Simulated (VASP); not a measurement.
All values below come from PBE GGA, VASP's PBE PAW potentials (set 64) (plane waves; VASP).

A VASP calculation is set up with these files.

INCAR:
```
SYSTEM = MnF2
PREC = Accurate; ENCUT = 400; LREAL = .False.
LASPH = .True.
EDIFF = 1E-6; NELM = 100; ALGO = Normal
LMAXMIX = 4
ISMEAR = 0; SIGMA = 0.05
GGA = PE
ISPIN = 2
ISIF = 2
LWAVE = .False.; LCHARG = .False.; LORBIT = 11
```

### KPOINTS
```
kpoints
0
gamma
  4 4 6
0 0 0
```

POSCAR:
```
MnF2
1
    4.8730600000     0.0000000000     0.0000000000
    0.0000000000     4.8730600000     0.0000000000
    0.0000000000     0.0000000000     3.3104300000
Mn F
2 4
Direct
  0.5000000000   0.5000000000   0.5000000000
  0.0000000000   0.0000000000   0.0000000000
  0.6951700000   0.6951700000   0.0000000000
  0.3048300000   0.3048300000   0.0000000000
  0.8048300000   0.1951700000   0.5000000000
  0.1951700000   0.8048300000   0.5000000000
```

POTCAR, in this order: Mn_pv F (PBE.64 set). Program: vasp_std. The INCAR's line for the spin-polarised start is left out here: it sets parallel moments of 4 μB on both Mn atoms and zero on F (ferromagnetic order, whereas MnF2's ground state is antiferromagnetic).

What will the output report for the number of irreducible k-points (NKPTS), largest plane-wave count, number of space-group operations, FFT grid (NGX, NGY, NGZ)?

The number of irreducible k-points (NKPTS) comes out as 24. The largest plane-wave count is 1448 and the number of space-group operations is 16. The FFT grid (NGX, NGY, NGZ) is 32 × 32 × 24.

The structure comes from a computed database's MnF2 entry; how it stands against other phases isn't given here. The cell was not relaxed at this level. The run is one of a series of settings (GGA = PE, LDAU removed, LDAUJ removed, LDAUL removed, LDAUTYPE removed, LDAUU removed, KPOINTS 4×4×6 Γ-centred mesh against the base run), some of them coarse on purpose.
